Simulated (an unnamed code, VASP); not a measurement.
# C (C strained to the junction's net) in two plane-wave programs, part 2 of 2

Wanted: the spread between two codes on one cell, functional and k mesh. Of the first pair: The structure shown is the start of the unnamed-code relaxation below; VASP solves that cell, so the two are compared at the walk's first step.

VASP 6.6.1 and the unnamed code.

So far: Starting point; the unnamed code: relaxation, PBE; VASP: single point, PBE, start cell, pair 1.

## Step 3: VASP: single point, PBE, start cell, pair 1 (continued)

Level of this step: PBE; plane waves and PAW (C) (VASP).

Numbers of over 12 decimals in the logs are rounded to 6 here.

OUTCAR, selected parts (step 3):

```text
ion  position               nearest neighbor table
   1  0.000  0.000  0.000-   2 1.54   6 1.56   6 1.56   6 1.56
   2  0.000  0.000  0.250-   1 1.54   3 1.56   3 1.56   3 1.56
   3  0.333  0.667  0.333-   4 1.54   2 1.56   2 1.56   2 1.56
   4  0.333  0.667  0.583-   3 1.54   5 1.56   5 1.56   5 1.56
   5  0.667  0.333  0.667-   6 1.54   4 1.56   4 1.56   4 1.56
   6  0.667  0.333  0.917-   5 1.54   1 1.56   1 1.56   1 1.56

  LATTYP: Found a hexagonal cell.
 ALAT       =     2.5460000000
 C/A-ratio  =     2.4141146897

 Subroutine GETGRP returns: Found 12 space group operations
 (whereof  6 operations were pure point group operations)

The static configuration has the point symmetry C_3v.
 The point group associated with its full space group is D_3d.

 Found    165 irreducible k-points:

   k-points           NKPTS =    165   k-points in BZ     NKDIM =    165   number of bands    NBANDS=     18

   dimension x,y,z NGX =    20 NGY =   20 NGZ =   48
   dimension x,y,z NGXF=    40 NGYF=   40 NGZF=   96

   ENCUT  =  520.0 eV  38.22 Ry    6.18 a.u.   4.73  4.73 11.43*2*pi/ulx,y,z

   NELECT =      24.0000    total number of electrons

 k-points in reciprocal lattice and weights: Automatic mesh
   0.00000000  0.00000000  0.00000000       0.001
   0.05555556 -0.00000000  0.00000000       0.004
   0.11111111 -0.00000000  0.00000000       0.004
   0.16666667 -0.00000000  0.00000000       0.004
   0.22222222 -0.00000000  0.00000000       0.004
   0.27777778  0.00000000  0.00000000       0.004
   0.33333333 -0.00000000  0.00000000       0.004
   0.38888889  0.00000000  0.00000000       0.004
   0.44444444 -0.00000000  0.00000000       0.004
[...]
-0.27777778 -0.38888889  0.40000000       0.007
   0.33333333  0.33333333  0.40000000       0.002

 average (electrostatic) potential at core
       1 -45.5816       2 -45.5816       3 -45.5816       4 -45.5817       5 -45.5817
       6 -45.5816

 E-fermi :  11.5890

 k-point     1 :       0.0000    0.0000    0.0000
  band No.  band energies     occupation
    ...
      8       7.1280      2.00000
      9       7.1280      2.00000
     10       9.5269      2.00000
     11       9.5326      2.00000
     12       9.5326      2.00000
     13      14.9382      0.00000
     14      14.9382      0.00000
     15      15.3593      0.00000
     16      17.6603      0.00000
     17      17.6774      0.00000
    ...

 k-point     2 :       0.0556   -0.0000    0.0000
  band No.  band energies     occupation
    ...
      8       7.1242      2.00000
      9       7.3430      2.00000
     10       9.0465      2.00000
     11       9.3120      2.00000
     12       9.4318      2.00000
     13      15.1354      0.00000
     14      15.2119      0.00000
     15      15.5798      0.00000
     16      17.1855      0.00000
     17      17.5298      0.00000
    ...

 k-point     3 :       0.1111   -0.0000    0.0000
  band No.  band energies     occupation
    ...
      8       6.5163      2.00000
      9       7.3022      2.00000
     10       7.8729      2.00000
     11       8.7704      2.00000
     12       9.1577      2.00000
     13      15.3963      0.00000
     14      15.9013      0.00000
     15      16.2839      0.00000
     16      16.5453      0.00000
     17      17.7898      0.00000
    ...

  Total       -1.8897629     -1.8897635      1.5920186      0.0000000     -0.0000000     -0.0000000
  in kB      -87.7514124    -87.7514380     73.9256137      0.0000000     -0.0000000     -0.0000000
  external PRESSURE =     -33.8590789 kB  Pullay stress =       0.0000000 kB

  energy-cutoff  :      520.00
  volume of cell :       34.50
      direct lattice vectors                 reciprocal lattice vectors
     2.546000000  0.000000000  0.000000000     0.392772977  0.226767551  0.000000000
    -1.273000000  2.204901000  0.000000000     0.000000000  0.453535102  0.000000000
     0.000000000  0.000000000  6.146336000     0.000000000  0.000000000  0.162698557

 POSITION                                       TOTAL-FORCE (eV/Angst)
 -----------------------------------------------------------------------------------
      0.00000      0.00000      0.00000         0.000000     -0.000000     -0.053832
      0.00000      0.00000      1.53658        -0.000000      0.000000      0.053832
     -0.00000      1.46993      2.04878        -0.000000      0.000000     -0.053832
     -0.00000      1.46993      3.58536        -0.000000      0.000000      0.053832
      1.27300      0.73497      4.09756         0.000000     -0.000000     -0.053832
      1.27300      0.73497      5.63414        -0.000000      0.000000      0.053832
 -----------------------------------------------------------------------------------
    total drift:                               -0.000000      0.000000      0.000000

  FREE ENERGIE OF THE ION-ELECTRON SYSTEM (eV)
  ---------------------------------------------------
  free  energy   TOTEN  =       -54.5380080733 eV

  energy  without entropy=      -54.5380080732  energy(sigma->0) =      -54.53800807

 total charge
# of ion       s       p       d       tot
------------------------------------------
    1        0.827   1.733   0.000   2.561
    2        0.827   1.733   0.000   2.561
    3        0.827   1.733   0.000   2.561
    4        0.827   1.733   0.000   2.561
    5        0.827   1.733   0.000   2.561
    6        0.827   1.733   0.000   2.561
--------------------------------------------------
tot          4.963  10.401   0.000  15.364

[... 3 further parts left out ...]
```

The run ends at a pressure of -3.39 GPa, with forces up to 0.054 eV/Å.

## Step 4: Comparison

Known differences besides the potentials themselves: the cutoff is 420 eV in the unnamed code and 520 eV in VASP. Total energies have different zeros and are not compared.

Forces (eV/Å; atoms numbered as in POSCAR):

| atom | unnamed code x, y, z | VASP x, y, z |
| --- | --- | --- |
| C1 | 0.000, 0.000, -0.049 | 0.000, 0.000, -0.054 |
| C2 | 0.000, 0.000, 0.049 | 0.000, 0.000, 0.054 |
| C3 | 0.000, 0.000, -0.049 | 0.000, 0.000, -0.054 |
| C4 | 0.000, 0.000, 0.049 | 0.000, 0.000, 0.054 |
| C5 | 0.000, 0.000, -0.049 | 0.000, 0.000, -0.054 |
| C6 | 0.000, 0.000, 0.049 | 0.000, 0.000, 0.054 |

The forces differ by 2.8 meV/Å r.m.s., which is 8.9 % of the r.m.s. force of 0.031 eV/Å (both taken over all components).

## Step 5: unnamed code: relaxation, PBE

This run makes the geometry at which the two programs are then compared. The cell compared in this pair holds 34.70 Å³, against 34.50 Å³ for the pair before.

The structure compared here is the end of the unnamed-code relaxation.

This is the run of step 2 again, met here at its other cell.

## Step 6: VASP: single point, PBE, cell relaxed in part, pair 2

The same cell, functional, mesh and smearing now go to VASP, with its own data sets.

Contents of INCAR:

```
SYSTEM = C
PREC = Accurate
ENCUT = 600
EDIFF = 1E-06
NELM = 120
ISMEAR = -1
SIGMA = 0.1
LREAL = .FALSE.
ALGO = Normal
GGA = PE
NBANDS = 18
LORBIT = 11
LWAVE = .FALSE.
LCHARG = .FALSE.
ISIF = 2
LASPH = .TRUE.
GGA_COMPAT = .FALSE.
EFERMI = MIDGAP
KPAR = 2
```

Contents of POSCAR:

```
C
1.0
    2.5460000000      0.0000000000      0.0000000000
   -1.2730000000      2.2049006780      0.0000000000
    0.0000000000      0.0000000000      6.1810236240
C
6
Direct
    0.0000000000      0.0000000000      0.9999467261
    0.0000000000      0.0000000000      0.2500532739
    0.3333333333      0.6666666667      0.3332800595
    0.3333333333      0.6666666667      0.5833866072
    0.6666666667      0.3333333333      0.6666133928
    0.6666666667      0.3333333333      0.9167199405
```

Contents of KPOINTS:

```
Automatic mesh
0
Gamma
18 18 5
0 0 0
```

Potentials, in the order of the species: C (PBE family, release 64).

The run is started by

```
$ mpirun -np 2 vasp_std
```

The program printed:

```text
[... set-up lines as in an earlier step ...]
 entering main loop
       N       E                     dE             d eps       ncg     rms          rms(c)
DAV:   1     0.636443746324E+02    0.63644E+02   -0.14726E+04  5940   0.147E+03
DAV:   2    -0.526985830117E+02   -0.11634E+03   -0.11231E+03  7586   0.244E+02
DAV:   3    -0.563350799197E+02   -0.36365E+01   -0.36227E+01  8316   0.427E+01
DAV:   4    -0.563591955816E+02   -0.24116E-01   -0.24089E-01  8416   0.366E+00
[...]
DAV:   9    -0.545566023379E+02   -0.10831E-03   -0.28400E-04  8078   0.129E-01    0.281E-02
DAV:  10    -0.545566601504E+02   -0.57812E-04   -0.56482E-05  7618   0.665E-02    0.596E-03
DAV:  11    -0.545566596042E+02    0.54616E-06   -0.34237E-07  7278   0.458E-03
   1 F= -.54556660E+02 E0= -.54556660E+02  d E =-.954759E-10
```

From OUTCAR (step 6):

```text
  Total       -2.0975305     -2.0975305     -0.0007446      0.0000000      0.0000000      0.0000000
  in kB      -96.8525455    -96.8525455     -0.0343828      0.0000000      0.0000000      0.0000000
  external PRESSURE =     -64.5798246 kB  Pullay stress =       0.0000000 kB

 POSITION                                       TOTAL-FORCE (eV/Angst)
 -----------------------------------------------------------------------------------
      0.00000      0.00000      6.18069         0.000000     -0.000000     -0.002615
      0.00000      0.00000      1.54559        -0.000000      0.000000      0.002615
     -0.00000      1.46993      2.06001         0.000000     -0.000000     -0.002615
     -0.00000      1.46993      3.60593        -0.000000      0.000000      0.002615
      1.27300      0.73497      4.12035         0.000000     -0.000000     -0.002615
      1.27300      0.73497      5.66627        -0.000000      0.000000      0.002615
 -----------------------------------------------------------------------------------
    total drift:                                0.000000      0.000000     -0.000000

  FREE ENERGIE OF THE ION-ELECTRON SYSTEM (eV)
  ---------------------------------------------------
  free  energy   TOTEN  =       -54.5566596042 eV

  energy  without entropy=      -54.5566596041  energy(sigma->0) =      -54.55665960

[... 1 part as in an earlier step ...]

[... 2 further parts left out ...]
[key lines of the parts left out:]
E-fermi :  11.5101
```

The run ends at a pressure of -6.46 GPa, with forces up to 0.0026 eV/Å.

## Step 7: Differences

What differs besides the data sets and the points named for the pairs above, as far as they apply: the cutoff is 420 eV in the unnamed code and 600 eV in VASP; the unnamed code's pressure holds a Pulay correction, VASP's none. Total energies have different zeros and are not compared.

Both answers:

| quantity | unnamed code | VASP | difference |
| --- | --- | --- | --- |
| pressure (GPa) | -6.42 | -6.46 | +0.04 |
| gap on the k mesh (eV) | 4.108 | 4.101 | +0.006 |

The largest component of a force difference here is 3 meV/Å. A gap on the mesh is an upper bound, since the band edges may lie between its points.

## Step 8: Outcome

| Item | Value |
| --- | --- |
| r.m.s. force difference (single point, PBE, start cell, pair 1) | 2.8 meV/Å |
| difference in gap on the k mesh (single point, PBE, cell relaxed in part, pair 2) | 0.0065 eV |

In words: The r.m.s. force difference is 2.8 meV/Å (single point, PBE, start cell, pair 1), within the 12 meV/Å picked in this series as the mark of a large difference. Such differences can come from data sets, numerical settings and the points named under the comparisons, not from the functional's error against experiment.

[Lines on the potential files, build, host, timing and source positions are cut from VASP's logs without a mark.]

[Logs are printed without paths, hosts, clocks, repeated set-up lines and the standing remarks that a program may print on its own settings, such as how far it seeks lower states.]

[Hosts, paths, dates, database ids (printed as entryN), source tags and the programs' standing remarks are cut or masked in the printed files.]

[VASP runs that did not converge can be left out without a line of their own.]
